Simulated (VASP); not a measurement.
# BaPdO3 (Pm-3m) in VASP: single point with r2SCAN

Aim: the single point of BaPdO3 with r2SCAN.

Everything below comes from runs of VASP 6.6.1. Logs are shortened: lines on timing, memory, paths and dates and some standing lists are left out, and cuts for length are marked.

### Step 1. The cell of the first run

Symmetry: Pm-3m, No. 221, cubic system. Conventional cell: a = 4.047 Å, b = 4.047 Å, c = 4.047 Å, α = 90.00°, β = 90.00°, γ = 90.00°. Ba (site symmetry m-3m) has 12 O at 2.86 Å and 8 Pd at 3.50 Å within 3.8 Å. Within 2.7 Å of Pd (site symmetry m-3m) lie 6 O at 2.02 Å. O (site symmetry 4/mmm) has 2 Pd at 2.02 Å within 2.7 Å.

### Step 2. Single point, r2SCAN

Contents of POSCAR:

```
BaPdO3
1.0
    4.0467157900      0.0000000000      0.0000000000
    0.0000000000      4.0467157900      0.0000000000
    0.0000000000      0.0000000000      4.0467157900
Ba Pd O
1 1 3
Direct
    0.5000000000      0.5000000000      0.5000000000
    0.0000000000      0.0000000000      0.0000000000
    0.0000000000      0.5000000000      0.0000000000
    0.5000000000      0.0000000000      0.0000000000
    0.0000000000      0.0000000000      0.5000000000
```

Contents of INCAR.step1:

```
PREC = Accurate
ENCUT = 520
ISMEAR = 1
SIGMA = 0.0703
LREAL = F
LASPH = T
NELM = 100
NBANDS = 27
GGA = PE
ALGO = Normal
EDIFF = 1E-4
LWAVE = T
LCHARG = F
```

Contents of INCAR.step2:

```
PREC = Accurate
ENCUT = 520
EDIFF = 1E-6
ISMEAR = 1
SIGMA = 0.0703
LREAL = F
LASPH = T
NELM = 100
ALGO = Normal
ISIF = 2
LWAVE = F
LCHARG = F
METAGGA = R2SCAN
LMIXTAU = T
NBANDS = 27
ISTART = 1
```

Contents of KPOINTS:

```
regular mesh
0
Gamma
  8 8 8
```

Potentials or basis: VASP PAW PBE potentials, release 64 (Ba_sv, Pd, O).

Run with:

```bash
$ cat potpaw_PBE.64/Ba_sv/POTCAR potpaw_PBE.64/Pd/POTCAR potpaw_PBE.64/O/POTCAR > POTCAR
$ cp INCAR.step1 INCAR
$ mpirun -np 1 vasp_std > vasp.out
$ cp INCAR.step2 INCAR
$ mpirun -np 1 vasp_std > vasp.out
```

OUTCAR:

```text
PREC = Accurate
   ENCUT = 520
   EDIFF = 1E-6
   ISMEAR = 1
   LREAL = F
   LASPH = T
   NELM = 100
   ISIF = 2
   METAGGA = R2SCAN
   ISTART = 1

 ion  position               nearest neighbor table
   1  0.500  0.500  0.500-   3 2.86   4 2.86   5 2.86   3 2.86   4 2.86   4 2.86   5 2.86   4 2.86
                             3 2.86   5 2.86   3 2.86   5 2.86   2 3.50   2 3.50   2 3.50   2 3.50
   2  0.000  0.000  0.000-   3 2.02   4 2.02   5 2.02   5 2.02   3 2.02   4 2.02   1 3.50   1 3.50
                             1 3.50   1 3.50   1 3.50   1 3.50   1 3.50   1 3.50
   3  0.000  0.500  0.000-   2 2.02   2 2.02   1 2.86   1 2.86   1 2.86   1 2.86
   4  0.500  0.000  0.000-   2 2.02   2 2.02   1 2.86   1 2.86   1 2.86   1 2.86
   5  0.000  0.000  0.500-   2 2.02   2 2.02   1 2.86   1 2.86   1 2.86   1 2.86

  LATTYP: Found a simple cubic cell.
 ALAT       =     4.0467157900

  Lattice vectors:

 A1 = (   4.0467157900,   0.0000000000,   0.0000000000)
 A2 = (   0.0000000000,   4.0467157900,   0.0000000000)
 A3 = (   0.0000000000,   0.0000000000,   4.0467157900)

Analysis of symmetry for initial positions (statically):
=====================================================================
 Subroutine PRICEL returns:
 Original cell was already a primitive cell.

 Routine SETGRP: Setting up the symmetry group for a
 simple cubic supercell.

 Subroutine GETGRP returns: Found 48 space group operations
 (whereof 48 operations were pure point group operations)
 out of a pool of 48 trial point group operations.

The static configuration has the point symmetry O_h .

Analysis of symmetry for dynamics (positions and initial velocities):
=====================================================================
 Subroutine PRICEL returns:
 Original cell was already a primitive cell.

 Routine SETGRP: Setting up the symmetry group for a
 simple cubic supercell.

 Subroutine GETGRP returns: Found 48 space group operations
 (whereof 48 operations were pure point group operations)
 out of a pool of 48 trial point group operations.

The dynamic configuration has the point symmetry O_h .

 Subroutine INISYM returns: Found 48 space group operations
 (whereof 48 operations are pure point group operations),
 and found     1 'primitive' translations

----------------------------------------------------------------------------------------

                                     Primitive cell

  volume of cell :      66.2686

  direct lattice vectors                    reciprocal lattice vectors
     4.046715790  0.000000000  0.000000000     0.247113969  0.000000000  0.000000000
     0.000000000  4.046715790  0.000000000     0.000000000  0.247113969  0.000000000
     0.000000000  0.000000000  4.046715790     0.000000000  0.000000000  0.247113969

  length of vectors
     4.046715790  4.046715790  4.046715790     0.247113969  0.247113969  0.247113969

  position of ions in fractional coordinates (direct lattice)
     0.500000000  0.500000000  0.500000000
     0.000000000  0.000000000  0.000000000
     0.000000000  0.500000000  0.000000000
     0.500000000  0.000000000  0.000000000
     0.000000000  0.000000000  0.500000000

  ion indices of the primitive-cell ions
   primitive index   ion index
                 1           1
                 2           2
                 3           3
                 4           4
                 5           5

----------------------------------------------------------------------------------------

 KPOINTS: regular mesh

Automatic generation of k-mesh.
 Grid dimensions read from file:
 generate k-points for:    8    8    8

 Generating k-lattice:

  Cartesian coordinates                     Fractional coordinates (reciprocal lattice)
     0.030889246  0.000000000  0.000000000     0.125000000  0.000000000  0.000000000
     0.000000000  0.030889246  0.000000000     0.000000000  0.125000000  0.000000000
     0.000000000  0.000000000  0.030889246     0.000000000  0.000000000  0.125000000

  Length of vectors
     0.030889246  0.030889246  0.030889246

  Shift w.r.t. Gamma in fractional coordinates (k-lattice)
     0.000000000  0.000000000  0.000000000

 Subroutine IBZKPT returns following result:
 ===========================================

 Found     35 irreducible k-points:

 Following reciprocal coordinates:
            Coordinates               Weight
  0.000000  0.000000  0.000000      1.000000
  0.125000  0.000000  0.000000      6.000000
  0.250000  0.000000  0.000000      6.000000
  0.375000  0.000000  0.000000      6.000000
  0.500000  0.000000  0.000000      3.000000
  0.125000  0.125000  0.000000     12.000000
[... 16 lines left out ...]
  0.375000  0.375000  0.125000     24.000000
  0.500000  0.375000  0.125000     24.000000
 [... further k-points ...]
   k-points           NKPTS =     35   k-points in BZ     NKDIM =     35   number of bands    NBANDS=     27
   number of dos      NEDOS =    301   number of ions     NIONS =      5
   total plane-waves  NPLWV =  27000
   dimension x,y,z NGX =    30 NGY =   30 NGZ =   30
   dimension x,y,z NGXF=    60 NGYF=   60 NGZF=   60
   ions per type =               1   1   3
   NGX,Y,Z   is equivalent  to a cutoff of  12.32, 12.32, 12.32 a.u.
   NGXF,Y,Z  is equivalent  to a cutoff of  24.65, 24.65, 24.65 a.u.
 SYSTEM =  unknown system
   PREC   = accura    normal or accurate (medium, high low for compatibility)
   ISTART =      1    job   : 0-new  1-cont  2-samecut
   ICHARG =      0    charge: 1-file 2-atom 10-const
   ISPIN  =      1    spin polarized calculation?
   LNONCOLLINEAR =      F non collinear calculations
   LSORBIT =      F    spin-orbit coupling
   LASPH  =      T    aspherical Exc in radial PAW
   ENCUT  =  520.0 eV  38.22 Ry    6.18 a.u.   7.52  7.52  7.52*2*pi/ulx,y,z
   NELM   =    100;   NELMIN=  2; NELMDL=  0     # of ELM steps
   EDIFF  = 0.1E-05   stopping-criterion for ELM
   LREAL  =      F    real-space projection
   EDIFFG = 0.1E-04   stopping-criterion for IOM
   NSW    =      0    number of steps for IOM
   IBRION =     -1    ionic relax: 0-MD 1-quasi-New 2-CG
   NFREE  =      0    steps in history (QN), initial steepest desc. (CG)
   ISIF   =      2    stress and relaxation
   ISYM   =      2    0-nonsym 1-usesym 2-fastsym
   POTIM  = 0.5000    time-step for ionic-motion
   TEBEG  =    0.0;   TEEND  =   0.0 temperature during run
   PSTRESS=    0.0 pullay stress
   NELECT =      38.0000    total number of electrons
   NUPDOWN=      -1.0000    fix difference up-down
   EMIN   =  10.00;   EMAX   =-10.00  energy-range for DOS
   EFERMI =   0.00;   METHOD = LEGACY
   ISMEAR =     1;   SIGMA  =   0.07  broadening in eV -4-tet -1-fermi 0-gaus
   EFERMI_NEDOS =   21; number of points for ismear=-14 and -15
   IALGO  =     38    algorithm
   IMIX   =      4    mixing-type and parameters
     AMIX     =   0.40;   BMIX     =  1.00
     AMIX_MAG =   1.60;   BMIX_MAG =  1.00
  volume/ion in A,a.u.               =      13.25        89.44
  Fermi-wavevector in a.u.,A,eV,Ry     =   1.360087  2.570192 25.168552  1.849836
  Thomas-Fermi vector in A             =   2.486779
   LORBIT       =      0    0 simple, 1 ext, 2 COOP (PROOUT), +10 PAW based schemes
   METAGGA = R2SCAN    functional components
   LHFCALC =     F    Hartree Fock is set to
   AEXX    =    0.0000 exact exchange contribution
   IVDW    =     0    specifies the selected vdW correction
   LEPSILON=     F    determine dielectric tensor
   LRPA    =     F    only Hartree local field effects (RPA)
 non-spin polarized calculation
 Methfessel and Paxton  Order N= 1 SIGMA  =   0.07
  energy-cutoff  :      520.00
  volume of cell :       66.27
 maximum number of plane-waves:      1806
   NGX = 15   NGY = 15   NGZ = 15

 number of electron      37.9999976 magnetization

 Free energy of the ion-electron system (eV)
  ---------------------------------------------------
  ext. energy  EPLUGINS =         0.00000000
  ---------------------------------------------------
  free energy    TOTEN  =       -74.68659342 eV

  energy without entropy =      -74.68694016  energy(sigma->0) =      -74.68670900

 E-fermi :   3.7005     XC(G=0): -12.0015

 val. band max:        3.6908807832   @ k =   0.3750   0.3750   0.3750
 cond. band min:       3.7105372443   @ k =   0.5000   0.1250   0.1250
 fundamental gap:      0.0196564611
 Fermi energy:         3.7005308850

 k-point     1 :       0.0000    0.0000    0.0000
  band No.  band energies     occupation
      1     -22.0396      2.00000
      2     -14.8387      2.00000
      3     -14.1810      2.00000
      4     -14.1810      2.00000
      5      -6.7786      2.00000
      6      -6.7786      2.00000
[... 19 lines left out ...]
     26      12.3682      0.00000
     27      12.3682      0.00000

 k-point     2 :       0.1250    0.0000    0.0000
  band No.  band energies     occupation
      1     -22.0240      2.00000
      2     -14.8379      2.00000
      3     -14.1772      2.00000
      4     -14.1737      2.00000
      5      -6.7574      2.00000
      6      -6.7574      2.00000
[... 19 lines left out ...]
     26      12.5529      0.00000
     27      12.5529      0.00000

 k-point     3 :       0.2500    0.0000    0.0000
  band No.  band energies     occupation
      1     -21.9859      2.00000
      2     -14.8708      2.00000
      3     -14.1676      2.00000
      4     -14.1141      2.00000
      5      -6.7051      2.00000
      6      -6.7051      2.00000
[... 19 lines left out ...]
     26      12.9879      0.00000
     27      12.9879      0.00000

 k-point     4 :       0.3750    0.0000    0.0000
  band No.  band energies     occupation
      1     -21.9470      2.00000
      2     -14.9394      2.00000
      3     -14.1577      2.00000
      4     -14.0076      2.00000
      5      -6.6513      2.00000
      6      -6.6513      2.00000
[... 19 lines left out ...]
     26      13.4056      0.00000
     27      13.7441      0.00000
[... 516 lines left out ...]
      4     -14.0469      2.00000
      5      -6.8706      2.00000
      6      -6.7475      2.00000
[... 19 lines left out ...]
     26      13.3873      0.00000
     27      16.2511      0.00000

 k-point    23 :       0.3750    0.3750    0.1250
  band No.  band energies     occupation
      1     -21.8683      2.00000
      2     -14.5587      2.00000
      3     -14.1271      2.00000
      4     -14.0842      2.00000
      5      -6.9138      2.00000
      6      -6.8629      2.00000
[... 19 lines left out ...]
     26      13.6816      0.00000
     27      15.9442      0.00000

 k-point    24 :       0.5000    0.3750    0.1250
  band No.  band energies     occupation
      1     -21.8565      2.00000
      2     -14.5094      2.00000
      3     -14.1091      2.00000
      4     -14.0962      2.00000
      5      -6.9267      2.00000
      6      -6.8839      2.00000
[... 19 lines left out ...]
     26      14.1090      0.00000
     27      17.0091      0.00000

 [... further k-points ...]

------------------------ aborting loop because EDIFF is reached ----------------------------------------

  FORCE on cell =-STRESS in cart. coord.  units (eV):
  Direction    XX          YY          ZZ          XY          YZ          ZX
  --------------------------------------------------------------------------------------
  -------------------------------------------------------------------------------------
  Total        0.9509927      0.9509927      0.9509927     -0.0000000      0.0000000     -0.0000000
  in kB       22.9921542     22.9921542     22.9921542     -0.0000000      0.0000000     -0.0000000
  external PRESSURE =      22.9921542 kB  Pullay stress =       0.0000000 kB

 VOLUME and BASIS-vectors are now :
 -----------------------------------------------------------------------------
  energy-cutoff  :      520.00
  volume of cell :       66.27
      direct lattice vectors                 reciprocal lattice vectors
     4.046715790  0.000000000  0.000000000     0.247113969  0.000000000  0.000000000
     0.000000000  4.046715790  0.000000000     0.000000000  0.247113969  0.000000000
     0.000000000  0.000000000  4.046715790     0.000000000  0.000000000  0.247113969

 POSITION                                       TOTAL-FORCE (eV/Angst)
 -----------------------------------------------------------------------------------
      2.02336      2.02336      2.02336         0.000000      0.000000      0.000000
      0.00000      0.00000      0.00000         0.000000      0.000000      0.000000
      0.00000      2.02336      0.00000         0.000000      0.000000      0.000000
      2.02336      0.00000      0.00000         0.000000      0.000000      0.000000
      0.00000      0.00000      2.02336         0.000000      0.000000      0.000000
 -----------------------------------------------------------------------------------
    total drift:                                0.000000     -0.000000      0.000000

  FREE ENERGIE OF THE ION-ELECTRON SYSTEM (eV)
  ---------------------------------------------------
  free  energy   TOTEN  =       -74.6865934235 eV

  energy  without entropy=      -74.6869401611  energy(sigma->0) =      -74.68670900
```

Wall time 4.2 min (1 thread of Intel Xeon 8259CL, shared host); peak memory 0.21 GiB.

Results:

```
Free energy            : -74.6866 eV
Pressure               : 2.3 GPa
Band gap on the k mesh : zero (bands 19 and 20 overlap by 1.15 eV)
```

Levels at points of the mesh, in eV from the Fermi level:
```
           k point  band 17  band 18  band 19  band 20  band 21  band 22
(0.00, 0.00, 0.00)    -1.41    -1.41    -0.78    -0.78    -0.78     5.41
(0.50, 0.00, 0.00)    -1.41    -1.41     0.02     0.02     1.95     7.28
(0.50, 0.50, 0.00)    -0.29    -0.29    -0.29     0.17     4.49     8.05
(0.50, 0.50, 0.50)     0.37     0.37     0.37     4.49     4.49     6.97
```

Caveat: the PAW data sets were made with another functional, which shifts forces and pressure a little; spin-orbit coupling is left out, which moves the levels of the heavy elements.
